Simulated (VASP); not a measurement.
All values below come from PBE GGA, VASP's PBE PAW potentials (set 64) (plane waves; VASP).

VASP input:

**INCAR**
```
ALGO = Normal
EDIFF = 1E-6
ENCUT = 400
GGA = PE
ISIF = 2
ISMEAR = 1
LASPH = .True.
LCHARG = .False.
LMAXMIX = 4
LREAL = .False.
LWAVE = .False.
NELM = 100
PREC = Accurate
SIGMA = 0.1
SYSTEM = Sb
```

**POSCAR**
```
Sb
1
    3.9742660000    -2.1258700000     0.0000000000
    3.9742660000     2.1258700000     0.0000000000
    2.7957250000     0.0000000000     3.4710010000
Sb
2
Direct
  0.2335000000   0.2335000000   0.2335000000
  0.7724790000   0.7724790000   0.7665000000
```

**KPOINTS**
```
Automatic mesh
0
Gamma
9 9 10
0 0 0
```

POTCAR, in this order: Sb (PBE.64 set). Program: vasp_std.

Output

OSZICAR:
```
       N       E                     dE             d eps       ncg     rms          rms(c)
DAV:   1     0.322499041320E+02    0.32250E+02   -0.32188E+03  4140   0.710E+02
DAV:   2    -0.684453240528E+01   -0.39094E+02   -0.38253E+02  5839   0.114E+02
DAV:   3    -0.817487145238E+01   -0.13303E+01   -0.13168E+01  5096   0.257E+01
DAV:   4    -0.818567927896E+01   -0.10808E-01   -0.10798E-01  5107   0.260E+00
DAV:   5    -0.818576128344E+01   -0.82004E-04   -0.82004E-04  4821   0.230E-01    0.327E+00
DAV:   6    -0.818031815932E+01    0.54431E-02   -0.42942E-03  4659   0.497E-01    0.200E+00
DAV:   7    -0.817794173067E+01    0.23764E-02   -0.96956E-03  4434   0.761E-01    0.671E-02
DAV:   8    -0.817802581561E+01   -0.84085E-04   -0.37452E-04  4452   0.148E-01    0.277E-02
DAV:   9    -0.817805923997E+01   -0.33424E-04   -0.58565E-05  4547   0.563E-02    0.100E-02
DAV:  10    -0.817806071934E+01   -0.14794E-05   -0.70660E-06  4893   0.176E-02    0.217E-03
DAV:  11    -0.817806065887E+01    0.60474E-07   -0.74837E-07  2415   0.678E-03
   1 F= -.81780607E+01 E0= -.81780930E+01  d E =0.970222E-04
```

OUTCAR:
```
------------------------ aborting loop because EDIFF is reached ----------------------------------------
  FORCE on cell =-STRESS in cart. coord.  units (eV):
  Direction    XX          YY          ZZ          XY          YZ          ZX
  --------------------------------------------------------------------------------------
  Total        1.6248439      2.4004674      2.2509303      0.0000000      0.0000000      0.0664585
  in kB       44.3857800     65.5734488     61.4885505      0.0000000      0.0000000      1.8154425
  external PRESSURE =      57.1492598 kB  Pullay stress =       0.0000000 kB
  volume of cell :       58.65
      direct lattice vectors                 reciprocal lattice vectors
     3.974266000 -2.125870000  0.000000000     0.125809395 -0.235197825 -0.101333440
     3.974266000  2.125870000  0.000000000     0.125809395  0.235197825 -0.101333440
     2.795725000  0.000000000  3.471001000     0.000000000  0.000000000  0.288101329
 POSITION                                       TOTAL-FORCE (eV/Angst)
 -----------------------------------------------------------------------------------
      2.50878      0.00000      0.81048         0.614029      0.000000      0.230554
      8.28300      0.00000      2.66052        -0.614029      0.000000     -0.230554
 -----------------------------------------------------------------------------------
    total drift:                               -0.000001      0.000000      0.000000
  FREE ENERGIE OF THE ION-ELECTRON SYSTEM (eV)
  ---------------------------------------------------
  free  energy   TOTEN  =        -8.1780606589 eV

  energy  without entropy=       -8.1781576811  energy(sigma->0) =       -8.17809300
```
(Selected blocks of OUTCAR.)

The compound is Sb in the a7 structure. The cell was not relaxed at this level.
